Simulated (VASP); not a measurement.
OSZICAR of a VASP run on Ag2O (cuprite):

**OSZICAR**
```
       N       E                     dE             d eps       ncg     rms          rms(c)
DAV:   1     0.379343393409E+03    0.37934E+03   -0.28502E+04  1320   0.161E+03
DAV:   2    -0.174471446727E+01   -0.38109E+03   -0.36904E+03  1480   0.352E+02
DAV:   3    -0.251680027852E+02   -0.23423E+02   -0.23156E+02  1487   0.841E+01
DAV:   4    -0.255024859432E+02   -0.33448E+00   -0.33396E+00  1465   0.110E+01
DAV:   5    -0.255062379434E+02   -0.37520E-02   -0.37502E-02  1521   0.110E+00    0.181E+01
DAV:   6    -0.218536273491E+02    0.36526E+01   -0.26471E+01  1645   0.359E+01    0.111E+01
DAV:   7    -0.214350050356E+02    0.41862E+00   -0.27361E+00  1504   0.131E+01    0.761E+00
DAV:   8    -0.215145248656E+02   -0.79520E-01   -0.14693E+00  1369   0.666E+00    0.352E+00
DAV:   9    -0.214122782055E+02    0.10225E+00   -0.34194E-01  1463   0.354E+00    0.562E-01
DAV:  10    -0.214125233561E+02   -0.24515E-03   -0.20061E-02  1383   0.865E-01    0.263E-01
DAV:  11    -0.214123557737E+02    0.16758E-03   -0.75927E-04  1564   0.157E-01    0.132E-01
DAV:  12    -0.214123484294E+02    0.73443E-05   -0.21860E-04  1362   0.889E-02    0.146E-02
DAV:  13    -0.214123478575E+02    0.57187E-06   -0.16729E-05  1923   0.294E-02    0.122E-02
DAV:  14    -0.214123473926E+02    0.46494E-06   -0.32997E-06  1430   0.116E-02    0.367E-03
DAV:  15    -0.214123474202E+02   -0.27585E-07   -0.10358E-06  1404   0.526E-03    0.187E-03
DAV:  16    -0.214123474300E+02   -0.98589E-08   -0.22434E-07   997   0.288E-03
   1 F= -.23184607E+02 E0= -.23184830E+02  d E =0.671603E-03
```

Which electronic solver shows in the log?

It is blocked Davidson (ALGO = Normal, or the opening steps of other solvers). The INCAR had ALGO = Normal.

Can the final energy be trusted as converged?

The run converged. It stopped with EDIFF = 1E-7, NELM = 100 (PBE GGA with D3 dispersion (zero damping), plane waves, VASP's PBE PAW potentials (set 64)).

The compound is Ag2O in the cuprite structure. This cell is one point of a volume scan, at 1.06 of the reference volume.
